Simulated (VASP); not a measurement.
# TlB15N16 (a cell with a defect) in VASP: a series of runs

TlB15N16 (a cell with a defect) is run at these levels: PBE; tasks: single point.

Everything below comes from runs of VASP 6.6.1. Logs are shortened: lines on timing, memory, paths and dates and some standing lists are left out, and cuts for length are marked.

**1. The cell of the first run**

The cell holds a defect, 32 atoms: a = 6.261 Å, b = 6.261 Å, c = 6.261 Å, α = 109.47°, β = 109.47°, γ = 109.47°.

**2. Single point, PBE, collinear spin, ferromagnetic start**

Input file INCAR:

```
  ALGO = Normal
  EDIFF = 1E-6
  ENCUT = 520
  GGA = PE
  ISIF = 2
  ISMEAR = -1
  ISPIN = 2
  LASPH = T
  LCHARG = T
  LELF = T
  LORBIT = 11
  LREAL = Auto
  LVHAR = T
  LWAVE = F
  MAGMOM = 0.09 0.01 0.01 0.01 0.01 0.01 0.01 0.01 0.01 0.01 0.01 0.01 0.01 0.01 0.01 0.01 0.16 0.03 0.03 0.16 0.03 0.16 0.03 0.03 0.03 0.03 0.03 0.03 0.16 0.03 0.03 0.03
  NBANDS = 95
  NELM = 150
  NUPDOWN = 2.0
  PREC = Accurate
  SIGMA = 0.01
```

Input file KPOINTS:

```
k-points
0
Gamma
  3 3 3
```

Input file POSCAR:

```
TlB15N16
1.0
   -3.6150000000      3.6150000000     -3.6150000000
    3.6150000000      3.6150000000      3.6150000000
    3.6150000000     -3.6150000000     -3.6150000000
Tl B N
1 15 16
Direct
    0.0000000000      0.0000000000      0.0000000000
    0.2507926303      0.5143675493      0.2507926303
    0.5000000000      0.0000000000      0.5000000000
    0.7364250809      0.4856324507      0.7364250809
    0.7492073697      0.2635749191      0.0000000000
    0.0000000000      0.7492073697      0.2635749191
    0.2507926303      0.2507926303      0.5143675493
    0.4856324507      0.7364250809      0.7364250809
    0.5000000000      0.5000000000      0.0000000000
    0.7492073697      0.0000000000      0.2635749191
    0.0000000000      0.5000000000      0.5000000000
    0.2635749191      0.0000000000      0.7492073697
    0.2635749191      0.7492073697      0.0000000000
    0.5143675493      0.2507926303      0.2507926303
    0.7364250809      0.7364250809      0.4856324507
    0.0000000000      0.2635749191      0.7492073697
    0.0000000000      0.3118049005      0.0000000000
    0.2553135244      0.7612553913      0.2553135244
    0.4940581331      0.2387446087      0.4940581331
    0.6881950995      0.6881950995      0.6881950995
    0.7446864756      0.5059418669      0.0000000000
    0.0000000000      0.0000000000      0.3118049005
    0.2387446087      0.4940581331      0.4940581331
    0.5059418669      0.0000000000      0.7446864756
    0.5059418669      0.7446864756      0.0000000000
    0.7612553913      0.2553135244      0.2553135244
    0.0000000000      0.7446864756      0.5059418669
    0.2553135244      0.2553135244      0.7612553913
    0.3118049005      0.0000000000      0.0000000000
    0.4940581331      0.4940581331      0.2387446087
    0.7446864756      0.0000000000      0.5059418669
    0.0000000000      0.5059418669      0.7446864756
```

Potentials or basis: VASP PAW PBE potentials, release 64 (Tl_d, B, N).

Launch:

```sh
> cat potpaw_PBE.64/Tl_d/POTCAR potpaw_PBE.64/B/POTCAR potpaw_PBE.64/N/POTCAR > POTCAR
> mpirun -np 1 vasp_std > vasp.out
```

OUTCAR:

```text
EDIFF = 1E-6
   ENCUT = 520
   GGA = PE
   ISIF = 2
   ISMEAR = -1
   ISPIN = 2
   LASPH = T
   LORBIT = 11
   LREAL = Auto
   NELM = 150
   NUPDOWN = 2.0
   PREC = Accurate

 ion  position               nearest neighbor table
   1  0.000  0.000  0.000-  17 1.95  20 1.95  22 1.95  29 1.95   2 2.63   7 2.63  14 2.63  15 2.63
                             8 2.63   4 2.63   6 2.63  10 2.63  12 2.63  13 2.63  16 2.63   5 2.63
   2  0.251  0.514  0.251-  17 1.50  18 1.53  23 1.59  30 1.59   1 2.63
   3  0.500  0.000  0.500-  24 1.52  31 1.52  18 1.52  19 1.52
   4  0.736  0.486  0.736-  20 1.50  19 1.53  21 1.59  32 1.59   1 2.63
   5  0.749  0.264  0.000-  17 1.50  21 1.53  24 1.59  26 1.59   1 2.63
   6  0.000  0.749  0.264-  22 1.50  27 1.53  21 1.59  18 1.59   1 2.63
   7  0.251  0.251  0.514-  22 1.50  28 1.53  23 1.59  19 1.59   1 2.63
   8  0.486  0.736  0.736-  20 1.50  23 1.53  25 1.59  24 1.59   1 2.63
   9  0.500  0.500  0.000-  21 1.52  25 1.52  28 1.52  30 1.52
  10  0.749  0.000  0.264-  22 1.50  31 1.53  25 1.59  26 1.59   1 2.63
  11  0.000  0.500  0.500-  27 1.52  32 1.52  26 1.52  23 1.52
  12  0.264  0.000  0.749-  29 1.50  24 1.53  27 1.59  28 1.59   1 2.63
  13  0.264  0.749  0.000-  29 1.50  25 1.53  32 1.59  18 1.59   1 2.63
  14  0.514  0.251  0.251-  29 1.50  26 1.53  30 1.59  19 1.59   1 2.63
  15  0.736  0.736  0.486-  20 1.50  30 1.53  27 1.59  31 1.59   1 2.63
  16  0.000  0.264  0.749-  17 1.50  32 1.53  31 1.59  28 1.59   1 2.63
  17  0.000  0.312  0.000-   2 1.50   5 1.50  16 1.50   1 1.95
  18  0.255  0.761  0.255-   3 1.52   2 1.53   6 1.59  13 1.59
  19  0.494  0.239  0.494-   3 1.52   4 1.53   7 1.59  14 1.59
  20  0.688  0.688  0.688-   4 1.50   8 1.50  15 1.50   1 1.95
  21  0.745  0.506  0.000-   9 1.52   5 1.53   6 1.59   4 1.59
  22  0.000  0.000  0.312-   7 1.50   6 1.50  10 1.50   1 1.95
[... 8 lines left out ...]
  31  0.745  0.000  0.506-   3 1.52  10 1.53  16 1.59  15 1.59
  32  0.000  0.506  0.745-  11 1.52  16 1.53  13 1.59   4 1.59

  LATTYP: Found a body centered cubic cell.
 ALAT       =     7.2300000000

  Lattice vectors:

 A1 = (  -3.6150000000,   3.6150000000,  -3.6150000000)
 A2 = (   3.6150000000,   3.6150000000,   3.6150000000)
 A3 = (   3.6150000000,  -3.6150000000,  -3.6150000000)

Analysis of symmetry for initial positions (statically):
=====================================================================
 Subroutine PRICEL returns:
 Original cell was already a primitive cell.

 Routine SETGRP: Setting up the symmetry group for a
 body centered cubic supercell.

 Subroutine GETGRP returns: Found 24 space group operations
 (whereof 24 operations were pure point group operations)
 out of a pool of 48 trial point group operations.

The static configuration has the point symmetry T_d .

Analysis of symmetry for dynamics (positions and initial velocities):
=====================================================================
 Subroutine PRICEL returns:
 Original cell was already a primitive cell.

 Routine SETGRP: Setting up the symmetry group for a
 body centered cubic supercell.

 Subroutine GETGRP returns: Found 24 space group operations
 (whereof 24 operations were pure point group operations)
 out of a pool of 48 trial point group operations.

The dynamic configuration has the point symmetry T_d .

Analysis of structural, dynamic, and magnetic symmetry:
=====================================================================
 Subroutine PRICEL returns:
 Original cell was already a primitive cell.

 Routine SETGRP: Setting up the symmetry group for a
 body centered cubic supercell.

 Subroutine GETGRP returns: Found 24 space group operations
 (whereof 24 operations were pure point group operations)
 out of a pool of 48 trial point group operations.

The overall configuration has the point symmetry T_d .

 Subroutine INISYM returns: Found 24 space group operations
 (whereof 24 operations are pure point group operations),
 and found     1 'primitive' translations

----------------------------------------------------------------------------------------

                                     Primitive cell

  volume of cell :     188.9665

  direct lattice vectors                    reciprocal lattice vectors
    -3.615000000  3.615000000 -3.615000000     0.000000000  0.138312586 -0.138312586
     3.615000000  3.615000000  3.615000000     0.138312586  0.138312586  0.000000000
     3.615000000 -3.615000000 -3.615000000     0.138312586  0.000000000 -0.138312586

[... 99 lines left out ...]
            Coordinates               Weight
  0.000000  0.000000  0.000000      1.000000
  0.333333  0.000000  0.000000     12.000000
  0.333333  0.333333  0.000000      8.000000
 -0.333333  0.333333  0.333333      6.000000
   k-points           NKPTS =      4   k-points in BZ     NKDIM =      4   number of bands    NBANDS=     95
   number of dos      NEDOS =    301   number of ions     NIONS =     32
   total plane-waves  NPLWV = 110592
   dimension x,y,z NGX =    48 NGY =   48 NGZ =   48
   dimension x,y,z NGXF=    96 NGYF=   96 NGZF=   96
   ions per type =               1  15  16
   NGX,Y,Z   is equivalent  to a cutoff of  12.74, 12.74, 12.74 a.u.
   NGXF,Y,Z  is equivalent  to a cutoff of  25.49, 25.49, 25.49 a.u.
 SYSTEM =  unknown system
   PREC   = accura    normal or accurate (medium, high low for compatibility)
   ISTART =      0    job   : 0-new  1-cont  2-samecut
   ICHARG =      2    charge: 1-file 2-atom 10-const
   ISPIN  =      2    spin polarized calculation?
   LNONCOLLINEAR =      F non collinear calculations
   LSORBIT =      F    spin-orbit coupling
   LASPH  =      T    aspherical Exc in radial PAW
   ENCUT  =  520.0 eV  38.22 Ry    6.18 a.u.  11.64 11.64 11.64*2*pi/ulx,y,z
   NELM   =    150;   NELMIN=  2; NELMDL= -5     # of ELM steps
   EDIFF  = 0.1E-05   stopping-criterion for ELM
   LREAL  =      T    real-space projection
   EDIFFG = 0.1E-04   stopping-criterion for IOM
   NSW    =      0    number of steps for IOM
   IBRION =     -1    ionic relax: 0-MD 1-quasi-New 2-CG
   NFREE  =      0    steps in history (QN), initial steepest desc. (CG)
   ISIF   =      2    stress and relaxation
   ISYM   =      2    0-nonsym 1-usesym 2-fastsym
   POTIM  = 0.5000    time-step for ionic-motion
   TEBEG  =    0.0;   TEEND  =   0.0 temperature during run
   PSTRESS=    0.0 pullay stress
   NELECT =     138.0000    total number of electrons
   NUPDOWN=       2.0000    fix difference up-down
   EMIN   =  10.00;   EMAX   =-10.00  energy-range for DOS
   EFERMI =   0.00;   METHOD = LEGACY
   ISMEAR =    -1;   SIGMA  =   0.01  broadening in eV -4-tet -1-fermi 0-gaus
   EFERMI_NEDOS =   21; number of points for ismear=-14 and -15
   IALGO  =     38    algorithm
   IMIX   =      4    mixing-type and parameters
     AMIX     =   0.40;   BMIX     =  1.00
     AMIX_MAG =   1.60;   BMIX_MAG =  1.00
  volume/ion in A,a.u.               =       5.91        39.85
  Fermi-wavevector in a.u.,A,eV,Ry     =   1.474256  2.785940 29.571319  2.173431
  Thomas-Fermi vector in A             =   2.589049
   LORBIT       =     11    0 simple, 1 ext, 2 COOP (PROOUT), +10 PAW based schemes
   GGA     = PE    functional components
   LHFCALC =     F    Hartree Fock is set to
   AEXX    =    0.0000 exact exchange contribution
   IVDW    =     0    specifies the selected vdW correction
   LEPSILON=     F    determine dielectric tensor
   LRPA    =     F    only Hartree local field effects (RPA)
 spin polarized calculation
  energy-cutoff  :      520.00
  volume of cell :      188.97
 maximum number of plane-waves:      5096
 NGX is ok and might be reduce to    48
   NGX = 23   NGY = 23   NGZ = 23

 number of electron     137.9999995 magnetization       2.0000005

 Free energy of the ion-electron system (eV)
  ---------------------------------------------------
  ext. energy  EPLUGINS =         0.00000000
  ---------------------------------------------------
  free energy    TOTEN  =      -255.49168495 eV

  energy without entropy =     -255.48661964  energy(sigma->0) =     -255.48915230

 E-fermi :   8.6703     XC(G=0): -13.1626

 val. band max:       13.8283318667   @ k =   0.3333   0.3333   0.0000
 cond. band min:       8.6812360765   @ k =   0.3333   0.3333   0.0000
 fundamental gap:     -5.1470957902
 Fermi energy:        13.8394458687

 spin component 1

 k-point     1 :       0.0000    0.0000    0.0000
  band No.  band energies     occupation
      1     -12.2369      1.00000
      2      -9.3002      1.00000
      3      -9.3002      1.00000
      4      -9.3002      1.00000
      5      -8.6303      1.00000
      6      -8.6303      1.00000
[... 325 lines left out ...]
     80      17.5599      0.00000
     81      17.6412      0.00000
 Fermi energy:         8.6702705405

 spin component 2

 k-point     1 :       0.0000    0.0000    0.0000
  band No.  band energies     occupation
      1     -12.1305      1.00000
      2      -9.0999      1.00000
      3      -9.0999      1.00000
      4      -9.0999      1.00000
      5      -8.5740      1.00000
      6      -8.5740      1.00000
[... 325 lines left out ...]
     80      17.7107      0.00000
     81      17.8048      0.00000
 [bands above 81 left out]

------------------------ aborting loop because EDIFF is reached ----------------------------------------

  FORCE on cell =-STRESS in cart. coord.  units (eV):
  Direction    XX          YY          ZZ          XY          YZ          ZX
  --------------------------------------------------------------------------------------
  -------------------------------------------------------------------------------------
  Total       51.3589870     51.3589870     51.3589870      0.0000000      0.0000000     -0.0000000
  in kB      435.4538510    435.4538510    435.4538510      0.0000000      0.0000000     -0.0000000
  external PRESSURE =     435.4538510 kB  Pullay stress =       0.0000000 kB

 VOLUME and BASIS-vectors are now :
 -----------------------------------------------------------------------------
  energy-cutoff  :      520.00
  volume of cell :      188.97
      direct lattice vectors                 reciprocal lattice vectors
    -3.615000000  3.615000000 -3.615000000     0.000000000  0.138312586 -0.138312586
     3.615000000  3.615000000  3.615000000     0.138312586  0.138312586  0.000000000
     3.615000000 -3.615000000 -3.615000000     0.138312586  0.000000000 -0.138312586

 POSITION                                       TOTAL-FORCE (eV/Angst)
 -----------------------------------------------------------------------------------
      0.00000      0.00000      0.00000        -0.000000     -0.000000     -0.000000
      1.85944      1.85944      0.04621        -0.130254     -0.130254     -0.352251
      0.00000      0.00000     -3.61500        -0.000000     -0.000000     -0.000000
      1.75556      1.75556     -3.56879         0.130254      0.130254     -0.352251
     -1.75556      3.66121     -1.75556        -0.130254     -0.352251     -0.130254
      3.66121      1.75556      1.75556        -0.352251      0.130254      0.130254
[... 24 lines left out ...]
     -0.86306      0.86306     -4.52102        -0.033325      0.033325     -0.143667
      4.52102     -0.86306     -0.86306         0.143667     -0.033325     -0.033325
 -----------------------------------------------------------------------------------
    total drift:                               -0.000005     -0.000006      0.000005

  FREE ENERGIE OF THE ION-ELECTRON SYSTEM (eV)
  ---------------------------------------------------
  free  energy   TOTEN  =      -255.4916849523 eV

  energy  without entropy=     -255.4866196423  energy(sigma->0) =     -255.48915230

 total charge

# of ion       s       p       d       tot
------------------------------------------
    1        1.078   1.147   9.952  12.177
    2        0.687   1.396   0.000   2.083
    3        0.709   1.482   0.000   2.192
    4        0.687   1.396   0.000   2.083
    5        0.687   1.396   0.000   2.083
    6        0.687   1.396   0.000   2.083
[... 24 lines left out ...]
   31        1.222   2.765   0.000   3.988
   32        1.222   2.765   0.000   3.988
--------------------------------------------------
tot         31.129  66.801   9.952 107.882

 magnetization (x)

# of ion       s       p       d       tot
------------------------------------------
    1        0.104   0.077   0.053   0.234
    2        0.000   0.007   0.000   0.008
    3        0.001   0.009   0.000   0.009
    4        0.000   0.007   0.000   0.008
    5        0.000   0.007   0.000   0.008
    6        0.000   0.007   0.000   0.008
[... 24 lines left out ...]
   31        0.003   0.025   0.000   0.028
   32        0.003   0.025   0.000   0.028
--------------------------------------------------
tot          0.226   1.110   0.053   1.389
```

Run time: 3.9 min. Hardware: 1 thread of Intel Xeon Platinum 8488C (Sapphire Rapids), shared host; peak memory 0.45 GiB.

What came out:

```yaml
Free_energy: -255.4917 eV
Pressure: 43.5 GPa
Largest_force: 1.892 eV/Å
Net_moment: 2.00 μB per cell
Site_moments: Tl +0.23; B +0.01; N +0.17, +0.03 μB
Valence_electrons_inside_the_program's_atomic_spheres: Tl 12.18; B 2.08, 2.19; N 4.07, 3.99
```

Forces in eV/Å, atoms in the order of the input:
```
Tl   0.000  0.000  0.000
B   -0.130 -0.130 -0.352
B    0.000  0.000  0.000
B    0.130  0.130 -0.352
B   -0.130 -0.352 -0.130
B   -0.352  0.130  0.130
B   -0.130  0.352  0.130
B    0.352  0.130 -0.130
B    0.000  0.000  0.000
B   -0.130  0.130  0.352
B    0.000  0.000  0.000
B    0.130 -0.130  0.352
B    0.130 -0.352  0.130
B    0.352 -0.130  0.130
B    0.130  0.352 -0.130
B   -0.352 -0.130 -0.130
N    1.092  1.092  1.092
N   -0.033 -0.033  0.144
N    0.033  0.033  0.144
N   -1.092 -1.092  1.092
N   -0.033  0.144 -0.033
N    1.092 -1.092 -1.092
N   -0.144  0.033 -0.033
N    0.033 -0.033 -0.144
N    0.033  0.144  0.033
N   -0.144 -0.033  0.033
N    0.144  0.033  0.033
N   -0.033 -0.144  0.033
N   -1.092  1.092 -1.092
N    0.033 -0.144 -0.033
N   -0.033  0.033 -0.144
N    0.144 -0.033 -0.033
```

Caveat: the k points lie up to 0.41 Å⁻¹ apart; spin-orbit coupling is left out, which moves the levels of the heavy elements; the total moment is fixed, so each spin has its own Fermi level.

**3. Single point, PBE**

Input file INCAR:

```
  ALGO = Normal
  EDIFF = 1E-6
  ENCUT = 520
  GGA = PE
  ISIF = 2
  ISMEAR = 0
  LASPH = True
  LCHARG = False
  LREAL = Auto
  LUSENCCL = False
  LWAVE = False
  NBANDS = 91
  NELM = 100
  PREC = Accurate
  SIGMA = 0.01
```

KPOINTS is that of step 2.

POSCAR is that of step 2.

Potentials or basis: VASP PAW PBE potentials, release 64 (Tl_d, B, N).

Launch:

```sh
> cat potpaw_PBE.64/Tl_d/POTCAR potpaw_PBE.64/B/POTCAR potpaw_PBE.64/N/POTCAR > POTCAR
> mpirun -np 1 vasp_std > vasp.out
```

Run time: 28 s. Hardware: 1 × NVIDIA H100 80GB with 1 thread of AMD EPYC 7R13 (Zen 3), shared host; peak memory 1.4 GiB.

It converged, with:

```
Free energy            : -260.4734 eV
Pressure               : 41.0 GPa
Largest force          : 0.021 eV/Å
Band gap on the k mesh : 4.20 eV
```

Forces on the atoms (eV/Å):
```
Tl   0.000  0.000  0.000
B    0.000  0.000 -0.021
B    0.000  0.000  0.000
B    0.000  0.000 -0.021
B    0.000 -0.021  0.000
B   -0.021  0.000  0.000
B    0.000  0.021  0.000
B    0.021  0.000  0.000
B    0.000  0.000  0.000
B    0.000  0.000  0.021
B    0.000  0.000  0.000
B    0.000  0.000  0.021
B    0.000 -0.021  0.000
B    0.021  0.000  0.000
B    0.000  0.021  0.000
B   -0.021  0.000  0.000
N   -0.008 -0.008 -0.008
N    0.004  0.004  0.016
N   -0.004 -0.004  0.016
N    0.008  0.008 -0.008
N    0.004  0.016  0.004
N   -0.008  0.008  0.008
N   -0.016 -0.004  0.004
N   -0.004  0.004 -0.016
N   -0.004  0.016 -0.004
N   -0.016  0.004 -0.004
N    0.016 -0.004 -0.004
N    0.004 -0.016 -0.004
N    0.008 -0.008  0.008
N   -0.004 -0.016  0.004
N    0.004 -0.004 -0.016
N    0.016  0.004  0.004
```

Levels at points of the mesh, in eV from the valence-band top:
```
           k point  band 66  band 67  band 68  band 69  band 70  band 71  band 72  band 73
(0.00, 0.00, 0.00)    -1.35     0.00     0.00     0.00     4.20     4.20     4.20     5.50
```

Caveat: spin-orbit coupling is left out, which moves the levels of the heavy elements.
